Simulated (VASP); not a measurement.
# YRh3 (I4/mmm) in VASP: relaxation of shape and atoms at fixed volume with PBEsol

Aim: the relaxation of shape and atoms at fixed volume of YRh3 with PBEsol.

Program: VASP 6.6.1. These are calculated values, not measurements. Logs are shortened: lines on timing, memory, paths and dates and some standing lists are left out, and cuts for length are marked.

## 1. The cell of the first run

Symmetry: I4/mmm, No. 139, tetragonal system. Conventional cell: a = 3.964 Å, b = 3.964 Å, c = 7.793 Å, α = 90.00°, β = 90.00°, γ = 90.00°. Within 3.7 Å of Y (site symmetry 4/mmm) lie 12 Rh at 2.78 to 2.80 Å. Rh (site symmetry 4/mmm) has 8 Rh at 2.78 Å and 4 Y at 2.80 Å within 3.7 Å. Within 3.7 Å of Rh (site symmetry -4m2) lie 4 Y at 2.78 Å and 8 Rh at 2.78 to 2.80 Å.

## 2. Relaxation of shape and atoms at fixed volume, PBEsol (15.30 Å³/atom)

File INCAR:

```
SYSTEM = YRh3
PREC = Accurate
ENCUT = 600
EDIFF = 1E-7
ISMEAR = 0
SIGMA = 0.05
LREAL = .False.
LASPH = .True.
NELM = 100
ALGO = Fast
ISIF = 4
LWAVE = .False.
LCHARG = .False.
GGA = PS
IBRION = 2
NSW = 60
EDIFFG = -0.01
```

File KPOINTS:

```
Automatic mesh
0
Gamma
  12 12 12
  0 0 0
```

File POSCAR:

```
YRh3
1.0
   -1.9818272797      1.9818272797      3.8962589323
    1.9818272797     -1.9818272797      3.8962589323
    1.9818272797      1.9818272797     -3.8962589323
Y Rh
1 3
Direct
    0.0000000000      0.0000000000      0.0000000000
    0.5000000000      0.5000000000      0.0000000000
    0.7500000000      0.2500000000      0.5000000000
    0.2500000000      0.7500000000      0.5000000000
```

Potentials or basis: VASP PAW PBE potentials, release 64 (Y_sv, Rh_pv).

Started as:

```sh
$ cat potpaw_PBE.64/Y_sv/POTCAR potpaw_PBE.64/Rh_pv/POTCAR > POTCAR
$ mpirun -np 1 vasp_std > vasp.out
```

OUTCAR:

```text
SYSTEM = YRh3
   PREC = Accurate
   ENCUT = 600
   EDIFF = 1E-7
   ISMEAR = 0
   LREAL = .False.
   LASPH = .True.
   NELM = 100
   ISIF = 4
   GGA = PS
   IBRION = 2
   NSW = 60
   EDIFFG = -0.01

 ion  position               nearest neighbor table
   1  0.000  0.000  0.000-   3 2.78   4 2.78   3 2.78   4 2.78   3 2.78   4 2.78   3 2.78   4 2.78
                             2 2.80   2 2.80   2 2.80   2 2.80
   2  0.500  0.500  0.000-   4 2.78   3 2.78   3 2.78   4 2.78   3 2.78   4 2.78   4 2.78   3 2.78
                             1 2.80   1 2.80   1 2.80   1 2.80
   3  0.750  0.250  0.500-   2 2.78   1 2.78   1 2.78   2 2.78   1 2.78   2 2.78   2 2.78   1 2.78
                             4 2.80   4 2.80   4 2.80   4 2.80
   4  0.250  0.750  0.500-   1 2.78   2 2.78   1 2.78   2 2.78   1 2.78   2 2.78   1 2.78   2 2.78
                             3 2.80   3 2.80   3 2.80   3 2.80

  LATTYP: Found a body centered tetragonal cell.
 ALAT       =     3.9636545594
 C/A-ratio  =     1.9659931883

  Lattice vectors:

 A1 = (  -1.9818272797,   1.9818272797,   3.8962589323)
 A2 = (   1.9818272797,  -1.9818272797,   3.8962589323)
 A3 = (   1.9818272797,   1.9818272797,  -3.8962589323)

Analysis of symmetry for initial positions (statically):
=====================================================================
 Subroutine PRICEL returns:
 Original cell was already a primitive cell.

 Routine SETGRP: Setting up the symmetry group for a
 body centered tetragonal supercell.

 Subroutine GETGRP returns: Found 16 space group operations
 (whereof 16 operations were pure point group operations)
 out of a pool of 16 trial point group operations.

The static configuration has the point symmetry D_4h.

Analysis of symmetry for dynamics (positions and initial velocities):
=====================================================================
 Subroutine PRICEL returns:
 Original cell was already a primitive cell.

 Routine SETGRP: Setting up the symmetry group for a
 body centered tetragonal supercell.

 Subroutine GETGRP returns: Found 16 space group operations
 (whereof 16 operations were pure point group operations)
 out of a pool of 16 trial point group operations.

The dynamic configuration has the point symmetry D_4h.

 Subroutine INISYM returns: Found 16 space group operations
 (whereof 16 operations are pure point group operations),
 and found     1 'primitive' translations

----------------------------------------------------------------------------------------

                                     Primitive cell

  volume of cell :      61.2124

  direct lattice vectors                    reciprocal lattice vectors
    -1.981827280  1.981827280  3.896258932     0.000000000  0.252292420  0.128328227
     1.981827280 -1.981827280  3.896258932     0.252292420  0.000000000  0.128328227
     1.981827280  1.981827280 -3.896258932     0.252292420  0.252292420  0.000000000

  length of vectors
     4.799595025  4.799595025  4.799595025     0.283054056  0.283054056  0.356795362

  position of ions in fractional coordinates (direct lattice)
     0.000000000  0.000000000  0.000000000
     0.500000000  0.500000000  0.000000000
     0.750000000  0.250000000  0.500000000
     0.250000000  0.750000000  0.500000000

  ion indices of the primitive-cell ions
   primitive index   ion index
                 1           1
                 2           2
                 3           3
                 4           4

----------------------------------------------------------------------------------------

 KPOINTS: Automatic mesh

Automatic generation of k-mesh.
 Grid dimensions read from file:
 generate k-points for:   12   12   12

 Generating k-lattice:

  Cartesian coordinates                     Fractional coordinates (reciprocal lattice)
     0.000000000  0.021024368  0.010694019     0.083333333  0.000000000  0.000000000
     0.021024368  0.000000000  0.010694019     0.000000000  0.083333333  0.000000000
     0.021024368  0.021024368  0.000000000     0.000000000  0.000000000  0.083333333

  Length of vectors
     0.023587838  0.023587838  0.029732947

  Shift w.r.t. Gamma in fractional coordinates (k-lattice)
     0.000000000  0.000000000  0.000000000

 Subroutine IBZKPT returns following result:
 ===========================================

 Found    163 irreducible k-points:

 Following reciprocal coordinates:
            Coordinates               Weight
  0.000000  0.000000  0.000000      1.000000
  0.083333  0.000000  0.000000      8.000000
  0.166667  0.000000  0.000000      8.000000
  0.250000 -0.000000  0.000000      8.000000
  0.333333  0.000000 -0.000000      8.000000
  0.416667  0.000000 -0.000000      8.000000
[... 16 lines left out ...]
  0.500000  0.166667  0.000000     16.000000
 -0.416667  0.166667  0.000000     16.000000
 [... further k-points ...]
   k-points           NKPTS =    163   k-points in BZ     NKDIM =    163   number of bands    NBANDS=     33
   number of dos      NEDOS =    301   number of ions     NIONS =      4
   total plane-waves  NPLWV =  64000
   dimension x,y,z NGX =    40 NGY =   40 NGZ =   40
   dimension x,y,z NGXF=    80 NGYF=   80 NGZF=   80
   ions per type =               1   3
   NGX,Y,Z   is equivalent  to a cutoff of  13.85, 13.85, 13.85 a.u.
   NGXF,Y,Z  is equivalent  to a cutoff of  27.71, 27.71, 27.71 a.u.
 SYSTEM =  YRh3
   PREC   = accura    normal or accurate (medium, high low for compatibility)
   ISTART =      0    job   : 0-new  1-cont  2-samecut
   ICHARG =      2    charge: 1-file 2-atom 10-const
   ISPIN  =      1    spin polarized calculation?
   LNONCOLLINEAR =      F non collinear calculations
   LSORBIT =      F    spin-orbit coupling
   LASPH  =      T    aspherical Exc in radial PAW
   ENCUT  =  600.0 eV  44.10 Ry    6.64 a.u.   9.59  9.59  9.59*2*pi/ulx,y,z
   NELM   =    100;   NELMIN=  2; NELMDL= -5     # of ELM steps
   EDIFF  = 0.1E-06   stopping-criterion for ELM
   LREAL  =      F    real-space projection
   EDIFFG = -.1E-01   stopping-criterion for IOM
   NSW    =     60    number of steps for IOM
   IBRION =      2    ionic relax: 0-MD 1-quasi-New 2-CG
   NFREE  =      1    steps in history (QN), initial steepest desc. (CG)
   ISIF   =      4    stress and relaxation
   ISYM   =      2    0-nonsym 1-usesym 2-fastsym
   POTIM  = 0.5000    time-step for ionic-motion
   TEBEG  =    0.0;   TEEND  =   0.0 temperature during run
   PSTRESS=    0.0 pullay stress
   NELECT =      56.0000    total number of electrons
   NUPDOWN=      -1.0000    fix difference up-down
   EMIN   =  10.00;   EMAX   =-10.00  energy-range for DOS
   EFERMI =   0.00;   METHOD = LEGACY
   ISMEAR =     0;   SIGMA  =   0.05  broadening in eV -4-tet -1-fermi 0-gaus
   EFERMI_NEDOS =   21; number of points for ismear=-14 and -15
   IALGO  =     68    algorithm
   IMIX   =      4    mixing-type and parameters
     AMIX     =   0.40;   BMIX     =  1.00
     AMIX_MAG =   1.60;   BMIX_MAG =  1.00
  volume/ion in A,a.u.               =      15.30       103.27
  Fermi-wavevector in a.u.,A,eV,Ry     =   1.589246  3.003239 34.364259  2.525702
  Thomas-Fermi vector in A             =   2.688125
   LORBIT       =      0    0 simple, 1 ext, 2 COOP (PROOUT), +10 PAW based schemes
   GGA     = PS    functional components
   LHFCALC =     F    Hartree Fock is set to
   AEXX    =    0.0000 exact exchange contribution
   IVDW    =     0    specifies the selected vdW correction
   LEPSILON=     F    determine dielectric tensor
   LRPA    =     F    only Hartree local field effects (RPA)
 conjugate gradient relaxation of ions
 non-spin polarized calculation
 RMM-DIIS sequential band-by-band and
 Gauss-broadening in eV      SIGMA  =   0.05
  energy-cutoff  :      600.00
  volume of cell :       61.21
 maximum number of plane-waves:      2059
 NGX is ok and might be reduce to    40
   NGX = 19   NGY = 19   NGZ = 19

 number of electron      56.0000000 magnetization

 Free energy of the ion-electron system (eV)
  ---------------------------------------------------
  ext. energy  EPLUGINS =         0.00000000
  ---------------------------------------------------
  free energy    TOTEN  =       -32.54885099 eV

  energy without entropy =      -32.54269841  energy(sigma->0) =      -32.54577470

 E-fermi :   9.3234     XC(G=0): -13.3764

 val. band max:        9.3231690783   @ k =  -0.3333   0.3333   0.1667
 cond. band min:       9.3327247743   @ k =   0.3333   0.3333   0.1667
 fundamental gap:      0.0095556960
 Fermi energy:         9.3233708664

 k-point     1 :       0.0000    0.0000    0.0000
  band No.  band energies     occupation
      1     -36.8990      2.00000
      2     -36.7696      2.00000
      3     -36.7696      2.00000
      4     -36.7201      2.00000
      5     -36.7201      2.00000
      6     -36.6102      2.00000
[... 25 lines left out ...]
     32      13.3835      0.00000
     33      13.7625      0.00000

 k-point     2 :       0.0833    0.0000    0.0000
  band No.  band energies     occupation
      1     -36.8973      2.00000
      2     -36.7768      2.00000
      3     -36.7733      2.00000
      4     -36.7126      2.00000
      5     -36.7121      2.00000
      6     -36.6065      2.00000
[... 25 lines left out ...]
     32      13.3954      0.00000
     33      13.4399      0.00000

 k-point     3 :       0.1667    0.0000    0.0000
  band No.  band energies     occupation
      1     -36.8918      2.00000
      2     -36.7915      2.00000
      3     -36.7805      2.00000
      4     -36.6947      2.00000
      5     -36.6941      2.00000
      6     -36.5974      2.00000
[... 25 lines left out ...]
     32      13.5169      0.00000
     33      13.5248      0.00000

 k-point     4 :       0.2500   -0.0000    0.0000
  band No.  band energies     occupation
      1     -36.8831      2.00000
      2     -36.8061      2.00000
      3     -36.7869      2.00000
      4     -36.6726      2.00000
      5     -36.6713      2.00000
      6     -36.5876      2.00000
[... 673 lines left out ...]
     32      12.3854      0.00000
     33      14.1291      0.00000

 k-point    23 :       0.5000    0.1667    0.0000
  band No.  band energies     occupation
      1     -36.8739      2.00000
      2     -36.8328      2.00000
      3     -36.7976      2.00000
      4     -36.6644      2.00000
      5     -36.6315      2.00000
      6     -36.5981      2.00000
[... 25 lines left out ...]
     32      12.4372      0.00000
     33      14.1622      0.00000

 k-point    24 :      -0.4167    0.1667    0.0000
  band No.  band energies     occupation
      1     -36.8808      2.00000
      2     -36.8311      2.00000
      3     -36.7919      2.00000
      4     -36.6564      2.00000
      5     -36.6434      2.00000
      6     -36.5892      2.00000
[... 25 lines left out ...]
     32      12.5904      0.00000
     33      13.7629      0.00000

 [... further k-points ...]

------------------------ aborting loop because EDIFF is reached ----------------------------------------

  FORCE on cell =-STRESS in cart. coord.  units (eV):
  Direction    XX          YY          ZZ          XY          YZ          ZX
  --------------------------------------------------------------------------------------
  -------------------------------------------------------------------------------------
  Total        3.0120133      3.0120133      2.9613163      0.0000000     -0.0000000      0.0000000
  in kB       78.8366317     78.8366317     77.5096865      0.0000000     -0.0000000      0.0000000
  external PRESSURE =      78.3943166 kB  Pullay stress =       0.0000000 kB

 VOLUME and BASIS-vectors are now :
 -----------------------------------------------------------------------------
  energy-cutoff  :      600.00
  volume of cell :       61.21
      direct lattice vectors                 reciprocal lattice vectors
    -1.981827280  1.981827280  3.896258932     0.000000000  0.252292420  0.128328227
     1.981827280 -1.981827280  3.896258932     0.252292420  0.000000000  0.128328227
     1.981827280  1.981827280 -3.896258932     0.252292420  0.252292420  0.000000000

 POSITION                                       TOTAL-FORCE (eV/Angst)
 -----------------------------------------------------------------------------------
      0.00000      0.00000      0.00000         0.000000     -0.000000     -0.000000
      0.00000      0.00000      3.89626         0.000000     -0.000000     -0.000000
      0.00000      1.98183      1.94813        -0.000000     -0.000000     -0.000000
      1.98183      0.00000      1.94813        -0.000000      0.000000      0.000000
 -----------------------------------------------------------------------------------
    total drift:                               -0.000000     -0.000000      0.000000

  FREE ENERGIE OF THE ION-ELECTRON SYSTEM (eV)
  ---------------------------------------------------
  free  energy   TOTEN  =       -32.5488509888 eV

  energy  without entropy=      -32.5426984108  energy(sigma->0) =      -32.54577470

 reached required accuracy - stopping structural energy minimisation
```

Run time: 18 min. Hardware: 1 thread of Intel Xeon 8259CL, shared host; peak memory 0.54 GiB.

What came out:

```yaml
Free_energy: -32.5489 eV
Pressure_after_relaxing: 7.8 GPa
Band_gap_on_the_k_mesh: zero (bands 28 and 29 overlap by 0.68 eV)
```

Final structure:
```
CELL_PARAMETERS angstrom
-1.98183 1.98183 3.89626
1.98183 -1.98183 3.89626
1.98183 1.98183 -3.89626
ATOMIC_POSITIONS crystal
Y 0.00000 0.00000 0.00000
Rh 0.50000 0.50000 0.00000
Rh 0.75000 0.25000 0.50000
Rh 0.25000 0.75000 0.50000
```

Levels at points of the mesh, in eV from the Fermi level:
```csv
k point,band 25,band 26,band 27,band 28,band 29,band 30,band 31,band 32
"(0.00, 0.00, 0.00)",-1.26,-1.00,-0.65,-0.14,1.04,3.94,4.03,4.06
"(0.50, 0.00, 0.00)",-1.58,-1.06,-0.84,-0.75,0.30,1.10,1.22,2.93
"(0.50, 0.50, 0.00)",-1.43,-0.84,-0.79,-0.23,0.27,1.60,2.36,3.24
"(0.50, 0.50, 0.50)",-0.43,-0.05,-0.05,-0.03,0.42,1.04,4.08,4.08
```

Caveat: the PAW data sets were made with another functional, which shifts forces and pressure a little.
